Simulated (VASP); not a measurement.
Output of a VASP run:

**OUTCAR**
```
 ion  position               nearest neighbor table
   1  0.000  0.000  0.000-   2 2.45   2 2.45   2 2.45   2 2.45   2 2.45   2 2.45
   2  0.500  0.500  0.500-   1 2.45   1 2.45   1 2.45   1 2.45   1 2.45   1 2.45
  LATTYP: Found a face centered cubic cell.
 ALAT       =     4.8963476650
 Subroutine PRICEL returns:
 Original cell was already a primitive cell.
 Subroutine GETGRP returns: Found 48 space group operations
The static configuration has the point symmetry O_h .
The dynamic configuration has the point symmetry O_h .
 Subroutine INISYM returns: Found 48 space group operations
 Subroutine IBZKPT returns following result:
 Found     47 irreducible k-points:

 Following reciprocal coordinates:
            Coordinates               Weight
  0.000000  0.000000  0.000000      1.000000
  0.100000  0.000000  0.000000      8.000000
  0.200000  0.000000  0.000000      8.000000
  0.300000  0.000000  0.000000      8.000000
  0.400000  0.000000  0.000000      8.000000
  0.500000  0.000000  0.000000      4.000000
  0.100000  0.100000  0.000000      6.000000
  0.200000  0.100000  0.000000     24.000000
  0.300000  0.100000  0.000000     24.000000
  0.400000  0.100000  0.000000     24.000000
  0.500000  0.100000  0.000000     24.000000
 -0.400000  0.100000  0.000000     24.000000
 -0.300000  0.100000  0.000000     24.000000
 -0.200000  0.100000  0.000000     24.000000
 -0.100000  0.100000  0.000000     12.000000
  0.200000  0.200000  0.000000      6.000000
  0.300000  0.200000  0.000000     24.000000
  0.400000  0.200000  0.000000     24.000000
  0.500000  0.200000  0.000000     24.000000
 -0.400000  0.200000  0.000000     24.000000
 -0.300000  0.200000  0.000000     24.000000
 -0.200000  0.200000  0.000000     12.000000
  0.300000  0.300000  0.000000      6.000000
  0.400000  0.300000  0.000000     24.000000
  0.500000  0.300000  0.000000     24.000000
 -0.400000  0.300000  0.000000     24.000000
 -0.300000  0.300000  0.000000     12.000000
  0.400000  0.400000  0.000000      6.000000
  0.500000  0.400000  0.000000     24.000000
 -0.400000  0.400000  0.000000     12.000000
  0.500000  0.500000  0.000000      3.000000
  0.300000  0.200000  0.100000     24.000000
  0.400000  0.200000  0.100000     48.000000
  0.500000  0.200000  0.100000     48.000000
 -0.400000  0.200000  0.100000     24.000000
  0.400000  0.300000  0.100000     24.000000
  0.500000  0.300000  0.100000     48.000000
 -0.400000  0.300000  0.100000     48.000000
 -0.300000  0.300000  0.100000     48.000000
 -0.200000  0.300000  0.100000     24.000000
   k-points           NKPTS =     47   k-points in BZ     NKDIM =     47   number of bands    NBANDS=     12
   number of dos      NEDOS =    601   number of ions     NIONS =      2
   total plane-waves  NPLWV =  21952
   dimension x,y,z NGX =    28 NGY =   28 NGZ =   28
   dimension x,y,z NGXF=    56 NGYF=   56 NGZF=   56
   ions per type =               1   1
   PREC   = accura    normal or accurate (medium, high low for compatibility)
   ISTART =      0    job   : 0-new  1-cont  2-samecut
   ICHARG =      2    charge: 1-file 2-atom 10-const
   ISPIN  =      1    spin polarized calculation?
   LNONCOLLINEAR =      F non collinear calculations
   LSORBIT =      F    spin-orbit coupling
   INIWAV =      1    electr: 0-lowe 1-rand  2-diag
   ENCUT  =  520.0 eV  38.22 Ry    6.18 a.u.   6.44  6.44  6.44*2*pi/ulx,y,z
   NELM   =    100;   NELMIN=  2; NELMDL= -5     # of ELM steps
   EDIFF  = 0.1E-06   stopping-criterion for ELM
   LREAL  =      F    real-space projection
   NLSPLINE    = F    spline interpolate recip. space projectors
   LMAXMIX     =    4 max onsite mixed and CHGCAR
   VOSKOWN=      0    Vosko Wilk Nusair interpolation
   EDIFFG = 0.1E-05   stopping-criterion for IOM
   NSW    =      0    number of steps for IOM
   NBLOCK =      1;   KBLOCK =      1    inner block; outer block
   IBRION =     -1    ionic relax: 0-MD 1-quasi-New 2-CG
...
```

### OSZICAR
```
       N       E                     dE             d eps       ncg     rms          rms(c)
DAV:   1     0.407539476620E+02    0.40754E+02   -0.89602E+03  1128   0.137E+03
DAV:   2    -0.380641357035E+02   -0.78818E+02   -0.73547E+02  1508   0.265E+02
DAV:   3    -0.415165754597E+02   -0.34524E+01   -0.34227E+01  1480   0.503E+01
DAV:   4    -0.416701551698E+02   -0.15358E+00   -0.15338E+00  1504   0.907E+00
DAV:   5    -0.416729549525E+02   -0.27998E-02   -0.27995E-02  1408   0.113E+00    0.324E+01
DAV:   6    -0.329838144708E+02    0.86891E+01   -0.11556E+01  1388   0.295E+01    0.306E+01
DAV:   7    -0.334108259892E+02   -0.42701E+00   -0.92639E-01  1468   0.829E+00    0.213E+01
DAV:   8    -0.331461258805E+02    0.26470E+00   -0.57133E-01  1304   0.995E+00    0.289E+00
DAV:   9    -0.333234017091E+02   -0.17728E+00   -0.51148E-01  1320   0.907E+00    0.262E+00
DAV:  10    -0.334492787021E+02   -0.12588E+00   -0.20640E-01  1308   0.443E+00    0.883E-01
DAV:  11    -0.334443381094E+02    0.49406E-02   -0.80524E-03  1496   0.759E-01    0.783E-01
DAV:  12    -0.334409720758E+02    0.33660E-02   -0.11577E-02  1424   0.791E-01    0.267E-01
DAV:  13    -0.334414848626E+02   -0.51279E-03   -0.87230E-03  1368   0.680E-01    0.164E-01
DAV:  14    -0.334418365159E+02   -0.35165E-03   -0.18866E-03  1348   0.468E-01    0.126E-01
DAV:  15    -0.334419098335E+02   -0.73318E-04   -0.12303E-04  1412   0.841E-02    0.103E-01
DAV:  16    -0.334420005349E+02   -0.90701E-04   -0.30615E-04  1408   0.156E-01    0.458E-02
DAV:  17    -0.334420215028E+02   -0.20968E-04   -0.37551E-05  1676   0.594E-02    0.246E-02
DAV:  18    -0.334420094217E+02    0.12081E-04   -0.46812E-06  1392   0.220E-02    0.260E-03
DAV:  19    -0.334420166692E+02   -0.72475E-05   -0.84101E-07  1336   0.729E-03    0.629E-03
DAV:  20    -0.334420107275E+02    0.59417E-05   -0.46190E-07  1360   0.718E-03    0.111E-03
DAV:  21    -0.334420125116E+02   -0.17841E-05   -0.31099E-08   604   0.202E-03    0.547E-04
DAV:  22    -0.334420121509E+02    0.36066E-06   -0.69377E-09   604   0.998E-04    0.590E-04
DAV:  23    -0.334420121236E+02    0.27299E-07   -0.10284E-09   592   0.396E-04
   1 F= -.33442012E+02 E0= -.33442012E+02  d E =0.000000E+00
       N       E                     dE             ncg
       N       E                     dE             ncg
```

**OUTCAR**
```
------------------------ aborting loop because EDIFF is reached ----------------------------------------
  FORCE on cell =-STRESS in cart. coord.  units (eV):
  Direction    XX          YY          ZZ          XY          YZ          ZX
  --------------------------------------------------------------------------------------
  Total       -0.0016074     -0.0016074     -0.0016074      0.0000000      0.0000000      0.0000000
  in kB       -0.0877572     -0.0877572     -0.0877572      0.0000000      0.0000000      0.0000000
  external PRESSURE =      -0.0877572 kB  Pullay stress =       0.0000000 kB
  volume of cell :       29.35
      direct lattice vectors                 reciprocal lattice vectors
     0.000000000  2.448173833  2.448173833    -0.204233863  0.204233863  0.204233863
     2.448173833  0.000000000  2.448173833     0.204233863 -0.204233863  0.204233863
     2.448173833  2.448173833  0.000000000     0.204233863  0.204233863 -0.204233863
 POSITION                                       TOTAL-FORCE (eV/Angst)
 -----------------------------------------------------------------------------------
      0.00000      0.00000      0.00000         0.000000     -0.000000     -0.000000
      2.44817      2.44817      2.44817        -0.000000      0.000000      0.000000
 -----------------------------------------------------------------------------------
    total drift:                                0.000000      0.000000      0.000000
  FREE ENERGIE OF THE ION-ELECTRON SYSTEM (eV)
  ---------------------------------------------------
  free  energy   TOTEN  =       -33.4420121236 eV

  energy  without entropy=      -33.4420121236  energy(sigma->0) =      -33.44201212

 total charge

# of ion       s       p       d       f       tot
--------------------------------------------------
    1        2.185   6.537   1.010   0.096   9.829
    2        1.249   2.445   0.000   0.000   3.693
--------------------------------------------------
tot          3.434   8.982   1.010   0.096  13.522
```
(Selected blocks of OUTCAR.)

POSCAR:
```
YN
1
    0.0000000000     2.4481738325     2.4481738325
    2.4481738325     0.0000000000     2.4481738325
    2.4481738325     2.4481738325     0.0000000000
Y N
1 1
Direct
  0.0000000000   0.0000000000   0.0000000000
  0.5000000000   0.5000000000   0.5000000000
```

Q: Reconstruct the remaining input files.

A: This is not unique; one that fits is the input of the run itself, r2SCAN meta-GGA, plane waves, VASP's PBE PAW potentials (set 64).

### INCAR
```
LMIXTAU  =  T
PREC  =  Accurate
LCHARG  =  F
EDIFF  =  1E-7
LWAVE  =  F
NELM  =  100   ! most electronic steps
LORBIT  =  11   ! lm-projected
SYSTEM  =  YN
ISMEAR  =  -5   ! tetrahedra, Bloechl
ENCUT  =  520
LREAL  =  F
ALGO  =  Normal
METAGGA  =  R2SCAN
LMAXMIX  =  4   ! l cut-off of mixed one-centre charges
NEDOS  =  601   ! DOS grid
ISIF  =  2
LASPH  =  T
```

File KPOINTS:
```
Automatic
0
Gamma
10 10 10
```

**KPOINTS_OPT**
```
k-points along high-symmetry lines
10
Line-mode
Reciprocal
  0.000000   0.000000   0.000000 ! GAMMA
  0.500000   0.000000   0.500000 ! X

  0.500000   0.000000   0.500000 ! X
  0.625000   0.250000   0.625000 ! U

  0.375000   0.375000   0.750000 ! K
  0.000000   0.000000   0.000000 ! GAMMA

  0.000000   0.000000   0.000000 ! GAMMA
  0.500000   0.500000   0.500000 ! L

  0.500000   0.500000   0.500000 ! L
  0.500000   0.250000   0.750000 ! W

  0.500000   0.250000   0.750000 ! W
  0.500000   0.000000   0.500000 ! X
```

POTCAR, in this order: Y_sv N (PBE.64 set). Program: vasp_std.

The compound is YN in the rock salt structure. It was relaxed first.
